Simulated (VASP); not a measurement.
Method: PBE GGA, VASP's PBE PAW potentials (set 64) (plane waves; VASP 6.6.1).

VASP input:

KPOINTS:
```
Automatic mesh
0
Gamma
10 10 10
0 0 0
```

### INCAR
```
LWAVE = .FALSE.
GGA = PE   ! PBE
ISMEAR = 0   ! Gaussian
ALGO = Normal
LCHARG = .FALSE.
EDIFF = 1E-8   ! SCF stop (eV)
LREAL = .FALSE.
ENCUT = 400   ! plane-wave cut-off (eV)
LEPSILON = .TRUE.
LASPH = .TRUE.   ! aspherical one-centre terms
PREC = Accurate
SIGMA = 0.01
IBRION = 8   ! DFPT with symmetry
SYSTEM = SrTe
NSW = 1
NELM = 100   ! most electronic steps
LMAXMIX = 4   ! l cut-off of mixed one-centre charges
```

POSCAR:
```
SrTe
1
    0.0000000000     3.3617915911     3.3617915911
    3.3617915911     0.0000000000     3.3617915911
    3.3617915911     3.3617915911     0.0000000000
Sr Te
1 1
Direct
  0.0000000000   0.0000000000   0.0000000000
  0.5000000000   0.5000000000   0.5000000000
```

POTCAR, in this order: Sr_sv Te (PBE.64 set). Program: vasp_std.

The run wrote:

File OUTCAR:
```
 ion  position               nearest neighbor table
   1  0.000  0.000  0.000-   2 3.36   2 3.36   2 3.36   2 3.36   2 3.36   2 3.36
   2  0.500  0.500  0.500-   1 3.36   1 3.36   1 3.36   1 3.36   1 3.36   1 3.36
  LATTYP: Found a face centered cubic cell.
 ALAT       =     6.7235831822
 Subroutine PRICEL returns:
 Original cell was already a primitive cell.
 Subroutine GETGRP returns: Found 48 space group operations
The static configuration has the point symmetry O_h .
The dynamic configuration has the point symmetry O_h .
 Subroutine INISYM returns: Found 48 space group operations
 Subroutine IBZKPT returns following result:
 Found     47 irreducible k-points:

 Following reciprocal coordinates:
            Coordinates               Weight
  0.000000  0.000000  0.000000      1.000000
  0.100000  0.000000  0.000000      8.000000
  0.200000  0.000000  0.000000      8.000000
  0.300000  0.000000  0.000000      8.000000
  0.400000  0.000000  0.000000      8.000000
  0.500000  0.000000  0.000000      4.000000
  0.100000  0.100000  0.000000      6.000000
  0.200000  0.100000  0.000000     24.000000
  0.300000  0.100000  0.000000     24.000000
...
```

### OSZICAR
```
...
RMM:  24    -0.118344325027E+01    0.25361E-07   -0.28474E-07  3213   0.220E-04    0.992E-06
 Linear response to external field, progress :
  Direction:   2
       N       E                     dE             d eps       ncg     rms          rms(c)
RMM:   1    -0.107295072882E+01   -0.10730E+01   -0.34931E+00  5510   0.457E+00
RMM:   2    -0.113489395813E+01   -0.61943E-01   -0.18697E-01  5283   0.128E+00    0.318E+00
RMM:   3    -0.107153938710E+01    0.63355E-01   -0.13805E-01  4583   0.176E+00    0.171E+00
RMM:   4    -0.113600412030E+01   -0.64465E-01   -0.14033E-01  4620   0.188E+00    0.294E-01
RMM:   5    -0.118130650049E+01   -0.45302E-01   -0.17929E-02  5198   0.678E-01    0.864E-02
RMM:   6    -0.118135902339E+01   -0.52523E-04   -0.51607E-03  5644   0.254E-01    0.884E-02
RMM:   7    -0.118224420856E+01   -0.88519E-03   -0.16597E-03  5846   0.100E-01    0.798E-02
RMM:   8    -0.118293329841E+01   -0.68909E-03   -0.92100E-04  5838   0.475E-02    0.569E-02
RMM:   9    -0.118339851223E+01   -0.46521E-03   -0.37076E-04  5257   0.376E-02    0.259E-02
RMM:  10    -0.118340129581E+01   -0.27836E-05   -0.30000E-04  5897   0.158E-02    0.148E-02
RMM:  11    -0.118341874890E+01   -0.17453E-04   -0.13754E-04  5922   0.939E-03    0.267E-03
RMM:  12    -0.118339810619E+01    0.20643E-04   -0.10685E-04  5766   0.619E-03    0.107E-02
RMM:  13    -0.118342159141E+01   -0.23485E-04   -0.54008E-05  5270   0.498E-03    0.111E-03
RMM:  14    -0.118343391948E+01   -0.12328E-04   -0.24889E-05  6095   0.214E-03    0.141E-03
RMM:  15    -0.118343839650E+01   -0.44770E-05   -0.24744E-05  5870   0.122E-03    0.442E-04
RMM:  16    -0.118344006616E+01   -0.16697E-05   -0.84645E-06  5974   0.744E-04    0.277E-04
RMM:  17    -0.118343973377E+01    0.33239E-06   -0.90779E-06  5480   0.475E-04    0.154E-04
RMM:  18    -0.118344000120E+01   -0.26743E-06   -0.26975E-06  5000   0.366E-04    0.568E-05
RMM:  19    -0.118343987977E+01    0.12143E-06   -0.36808E-06  4099   0.288E-04    0.224E-05
RMM:  20    -0.118343982346E+01    0.56308E-07   -0.71932E-07  3677   0.254E-04    0.301E-05
RMM:  21    -0.118343965649E+01    0.16697E-06   -0.14571E-06  3550   0.239E-04    0.132E-05
RMM:  22    -0.118343965814E+01   -0.16454E-08   -0.89970E-08  3406   0.230E-04    0.157E-05
 Linear response to external field, progress :
  Direction:   3
       N       E                     dE             d eps       ncg     rms          rms(c)
RMM:   1    -0.107287711160E+01   -0.10729E+01   -0.34924E+00  5502   0.458E+00
RMM:   2    -0.113507151225E+01   -0.62194E-01   -0.18883E-01  5285   0.128E+00    0.318E+00
RMM:   3    -0.107148480311E+01    0.63587E-01   -0.13733E-01  4581   0.176E+00    0.171E+00
RMM:   4    -0.113590807275E+01   -0.64423E-01   -0.13989E-01  4619   0.188E+00    0.294E-01
RMM:   5    -0.118140492792E+01   -0.45497E-01   -0.17929E-02  5194   0.679E-01    0.868E-02
RMM:   6    -0.118139167042E+01    0.13257E-04   -0.51500E-03  5643   0.255E-01    0.886E-02
RMM:   7    -0.118222786169E+01   -0.83619E-03   -0.20595E-03  5849   0.101E-01    0.810E-02
RMM:   8    -0.118288635319E+01   -0.65849E-03   -0.90779E-04  5850   0.471E-02    0.604E-02
RMM:   9    -0.118340254680E+01   -0.51619E-03   -0.43003E-04  5198   0.393E-02    0.293E-02
RMM:  10    -0.118340843822E+01   -0.58914E-05   -0.29801E-04  5869   0.162E-02    0.176E-02
RMM:  11    -0.118342094257E+01   -0.12504E-04   -0.13133E-04  5851   0.987E-03    0.305E-03
RMM:  12    -0.118339338389E+01    0.27559E-04   -0.98861E-05  5688   0.685E-03    0.119E-02
RMM:  13    -0.118342087680E+01   -0.27493E-04   -0.40865E-05  5216   0.548E-03    0.102E-03
RMM:  14    -0.118343337767E+01   -0.12501E-04   -0.25069E-05  6089   0.231E-03    0.149E-03
RMM:  15    -0.118343801249E+01   -0.46348E-05   -0.21456E-05  5879   0.126E-03    0.525E-04
RMM:  16    -0.118343988278E+01   -0.18703E-05   -0.94787E-06  5972   0.774E-04    0.301E-04
RMM:  17    -0.118343963164E+01    0.25115E-06   -0.80187E-06  5584   0.488E-04    0.181E-04
RMM:  18    -0.118344003375E+01   -0.40211E-06   -0.30520E-06  5103   0.371E-04    0.671E-05
RMM:  19    -0.118343997572E+01    0.58025E-07   -0.30897E-06  4133   0.289E-04    0.294E-05
RMM:  20    -0.118343992028E+01    0.55439E-07   -0.10985E-06  3689   0.255E-04    0.379E-05
RMM:  21    -0.118343978695E+01    0.13333E-06   -0.11585E-06  3588   0.241E-04    0.266E-05
RMM:  22    -0.118343972053E+01    0.66428E-07   -0.21755E-07  3394   0.229E-04    0.196E-05
RMM:  23    -0.118343966952E+01    0.51009E-07   -0.32512E-07  3306   0.225E-04    0.125E-05
RMM:  24    -0.118343965624E+01    0.13281E-07    0.33111E-08  3204   0.222E-04    0.117E-05
RMM:  25    -0.118343962407E+01    0.32162E-07   -0.13099E-09  3173   0.222E-04    0.724E-06
 Linear response DOF=           2
 Linear response progress:
  Degree of freedom:   1/  2
       N       E                     dE             d eps       ncg     rms          rms(c)
RMM:   1    -0.294388823490E+00   -0.29439E+00    0.68285E-01  3914   0.523E+00
RMM:   2    -0.297078862085E+00   -0.26900E-02   -0.32736E-02  4326   0.103E+00    0.247E-01
RMM:   3    -0.298227434956E+00   -0.11486E-02   -0.31668E-03  5113   0.349E-01    0.174E-01
RMM:   4    -0.298459955034E+00   -0.23252E-03   -0.44990E-04  5204   0.144E-01    0.539E-02
RMM:   5    -0.298724065637E+00   -0.26411E-03   -0.66223E-05  5578   0.550E-02    0.145E-02
RMM:   6    -0.298849958171E+00   -0.12589E-03   -0.13213E-05  5540   0.238E-02    0.455E-03
RMM:   7    -0.298814258774E+00    0.35699E-04   -0.26850E-06  5705   0.105E-02    0.115E-03
RMM:   8    -0.298808408319E+00    0.58505E-05   -0.20224E-06  6064   0.446E-03    0.674E-04
RMM:   9    -0.298807137725E+00    0.12706E-05   -0.37842E-07  6179   0.179E-03    0.228E-04
RMM:  10    -0.298807807273E+00   -0.66955E-06   -0.50271E-07  6114   0.907E-04    0.260E-04
RMM:  11    -0.298805985195E+00    0.18221E-05    0.17734E-07  6045   0.546E-04    0.806E-05
RMM:  12    -0.298805628853E+00    0.35634E-06    0.40513E-07  5829   0.343E-04    0.232E-05
RMM:  13    -0.298805630606E+00   -0.17523E-08    0.67660E-08  6335   0.228E-04    0.318E-05
 Linear response progress:
  Degree of freedom:   2/  2
       N       E                     dE             d eps       ncg     rms          rms(c)
RMM:   1    -0.527071147521E-01   -0.52707E-01    0.37092E-02  5420   0.927E-01
RMM:   2    -0.506712913180E-01    0.20358E-02   -0.49877E-03  4751   0.332E-01    0.223E-01
RMM:   3    -0.510415446308E-01   -0.37025E-03   -0.64792E-04  4742   0.111E-01    0.137E-01
RMM:   4    -0.514896596925E-01   -0.44812E-03   -0.14221E-04  4819   0.557E-02    0.288E-02
RMM:   5    -0.516264772272E-01   -0.13682E-03   -0.33390E-05  5033   0.214E-02    0.728E-03
RMM:   6    -0.516395265983E-01   -0.13049E-04   -0.65274E-06  4985   0.101E-02    0.370E-03
RMM:   7    -0.516507139758E-01   -0.11187E-04    0.53410E-07  5415   0.434E-03    0.144E-03
RMM:   8    -0.516480021850E-01    0.27118E-05    0.94280E-06  5710   0.178E-03    0.394E-04
RMM:   9    -0.516493500283E-01   -0.13478E-05    0.19672E-06  5740   0.886E-04    0.323E-04
RMM:  10    -0.516484281486E-01    0.92188E-06    0.66428E-06  5719   0.506E-04    0.573E-05
RMM:  11    -0.516485579019E-01   -0.12975E-06   -0.49187E-07  5909   0.279E-04    0.597E-05
RMM:  12    -0.516484928662E-01    0.65036E-07    0.17937E-06  6058   0.157E-04    0.199E-05
RMM:  13    -0.516484599078E-01    0.32958E-07   -0.20752E-07  6116   0.942E-05    0.176E-05
RMM:  14    -0.516484581604E-01    0.17474E-08    0.47269E-07  5845   0.661E-05    0.784E-06
RMM:  15    -0.516484559724E-01    0.21880E-08   -0.27966E-08  5883   0.516E-05    0.678E-06
 Linear response finished
```

File OUTCAR:
```
------------------------ aborting loop because EDIFF is reached ----------------------------------------

 HEAD OF MICROSCOPIC STATIC DIELECTRIC TENSOR (INDEPENDENT PARTICLE, excluding Hartree and local field effects)
 ------------------------------------------------------
           6.446328    -0.000000    -0.000000
          -0.000000     6.446328    -0.000000
           0.000000    -0.000000     6.446328
 ------------------------------------------------------

 MACROSCOPIC STATIC DIELECTRIC TENSOR (including local field effects in DFT)
 ------------------------------------------------------
           5.946142    -0.000000    -0.000000
          -0.000000     5.946142     0.000000
          -0.000000     0.000000     5.946142
 ------------------------------------------------------

 PIEZOELECTRIC TENSOR (including local field effects)  for field in x, y, z        (e  Angst)
          XX          YY          ZZ          XY          YZ          ZX
  --------------------------------------------------------------------------------
  x     0.00000     0.00000     0.00000     0.00000     0.00000     0.00000
  y     0.00000     0.00000     0.00000     0.00000     0.00000     0.00000
  z     0.00000     0.00000     0.00000     0.00000     0.00000     0.00000

 PIEZOELECTRIC TENSOR (including local field effects)  for field in x, y, z        (C/m^2)
          XX          YY          ZZ          XY          YZ          ZX
  --------------------------------------------------------------------------------
  x     0.00000     0.00000     0.00000     0.00000     0.00000     0.00000
  y     0.00000     0.00000     0.00000     0.00000     0.00000     0.00000
  z     0.00000     0.00000     0.00000     0.00000     0.00000     0.00000

 BORN EFFECTIVE CHARGES (including local field effects) (in |e|, cummulative output)
 ---------------------------------------------------------------------------------
 ion    1
    1     2.42272     0.00000     0.00000
    2     0.00000     2.42272     0.00000
    3     0.00000     0.00000     2.42272
 ion    2
    1    -2.42272     0.00000     0.00000
    2     0.00000    -2.42272     0.00000
    3     0.00000     0.00000    -2.42272

   1 f  =    3.323588 THz    20.882718 2PiTHz  110.862956 cm-1    13.745249 meV
             X         Y         Z           dx          dy          dz
      0.000000  0.000000  0.000000    -0.000000   -0.000000    0.769750
      3.361792  3.361792  3.361792    -0.000000    0.000000   -0.638345

   2 f  =    3.323588 THz    20.882718 2PiTHz  110.862956 cm-1    13.745249 meV
             X         Y         Z           dx          dy          dz
      0.000000  0.000000  0.000000     0.000000   -0.769750   -0.000000
      3.361792  3.361792  3.361792     0.000000    0.638345    0.000000

   3 f  =    3.323588 THz    20.882718 2PiTHz  110.862956 cm-1    13.745249 meV
             X         Y         Z           dx          dy          dz
      0.000000  0.000000  0.000000     0.769750   -0.000000    0.000000
      3.361792  3.361792  3.361792    -0.638345    0.000000    0.000000

   4 f/i=    0.001238 THz     0.007780 2PiTHz    0.041303 cm-1     0.005121 meV
             X         Y         Z           dx          dy          dz
      0.000000  0.000000  0.000000    -0.007638   -0.088862    0.632084
      3.361792  3.361792  3.361792    -0.009211   -0.107155    0.762200

   5 f/i=    0.001238 THz     0.007780 2PiTHz    0.041303 cm-1     0.005121 meV
             X         Y         Z           dx          dy          dz
      0.000000  0.000000  0.000000    -0.579844   -0.263302   -0.044024
      3.361792  3.361792  3.361792    -0.699206   -0.317503   -0.053086

   6 f/i=    0.001238 THz     0.007780 2PiTHz    0.041303 cm-1     0.005121 meV
             X         Y         Z           dx          dy          dz
      0.000000  0.000000  0.000000    -0.266847    0.574683    0.077568
      3.361792  3.361792  3.361792    -0.321779    0.692983    0.093535

 MACROSCOPIC STATIC DIELECTRIC TENSOR IONIC CONTRIBUTION
 ------------------------------------------------------
           5.952303     0.000000     0.000000
           0.000000     5.952303     0.000000
           0.000000     0.000000     5.952303
 ------------------------------------------------------

 ELASTIC MODULI CONTR FROM IONIC RELAXATION (kBar)
 Direction    XX          YY          ZZ          XY          YZ          ZX
 --------------------------------------------------------------------------------
 XX           0.0000      0.0000      0.0000      0.0000      0.0000      0.0000
 YY           0.0000      0.0000      0.0000      0.0000      0.0000      0.0000
 ZZ           0.0000      0.0000      0.0000      0.0000      0.0000      0.0000
 XY           0.0000      0.0000      0.0000      0.0000      0.0000      0.0000
 YZ           0.0000      0.0000      0.0000      0.0000      0.0000      0.0000
 ZX           0.0000      0.0000      0.0000      0.0000      0.0000      0.0000
 --------------------------------------------------------------------------------

 PIEZOELECTRIC TENSOR IONIC CONTR  for field in x, y, z        (C/m^2)
          XX          YY          ZZ          XY          YZ          ZX
  --------------------------------------------------------------------------------
  x     0.00000     0.00000     0.00000     0.00000     0.00000     0.00000
  y     0.00000     0.00000     0.00000     0.00000     0.00000     0.00000
  z     0.00000     0.00000     0.00000     0.00000     0.00000     0.00000
```
(Selected blocks of OUTCAR.)

OUTCAR:
```
 val. band max:        2.6526246344   @ k =   0.0000   0.0000   0.0000

 cond. band min:       4.4184693974   @ k =   0.5000   0.5000   0.0000


 Fermi energy:         2.7765669703

 k-point     1 :       0.0000    0.0000    0.0000
  band No.  band energies     occupation
      1     -32.1013      2.00000
      2     -14.0836      2.00000
      3     -14.0836      2.00000
      4     -14.0836      2.00000
      5      -7.2407      2.00000
      6       2.6526      2.00000
      7       2.6526      2.00000
      8       2.6526      2.00000
      9       5.3808      0.00000
     10       5.9479      0.00000
     11       5.9479      0.00000
     12       5.9479      0.00000

 k-point     2 :       0.1000    0.0000    0.0000
  band No.  band energies     occupation
      1     -32.1009      2.00000
      2     -14.0944      2.00000
      3     -14.0841      2.00000
      4     -14.0841      2.00000
      5      -7.1895      2.00000
      6       2.1983      2.00000
      7       2.5102      2.00000
      8       2.5102      2.00000
      9       5.7018      0.00000
     10       6.0811      0.00000
     11       6.0811      0.00000
     12       6.1550      0.00000

 k-point     3 :       0.2000    0.0000    0.0000
  band No.  band energies     occupation
      1     -32.1000      2.00000
      2     -14.1226      2.00000
      3     -14.0854      2.00000
      4     -14.0854      2.00000
      5      -7.0512      2.00000
      6       1.3668      2.00000
      7       2.1978      2.00000
      8       2.1978      2.00000
      9       5.8100      0.00000
     10       6.4254      0.00000
     11       6.4254      0.00000
     12       7.1448      0.00000

 k-point     4 :       0.3000    0.0000    0.0000
  band No.  band energies     occupation
      1     -32.0989      2.00000
      2     -14.1567      2.00000
      3     -14.0870      2.00000
      4     -14.0870      2.00000
      5      -6.8707      2.00000
      6       0.6090      2.00000
...
```

The dielectric response may not be converged in the k-mesh; for small gaps it tends to come out too large. Unless said otherwise, spin-orbit coupling is left out, though it shifts the bands of the heavy elements here.

The compound is SrTe in the rock salt structure. It was relaxed first.
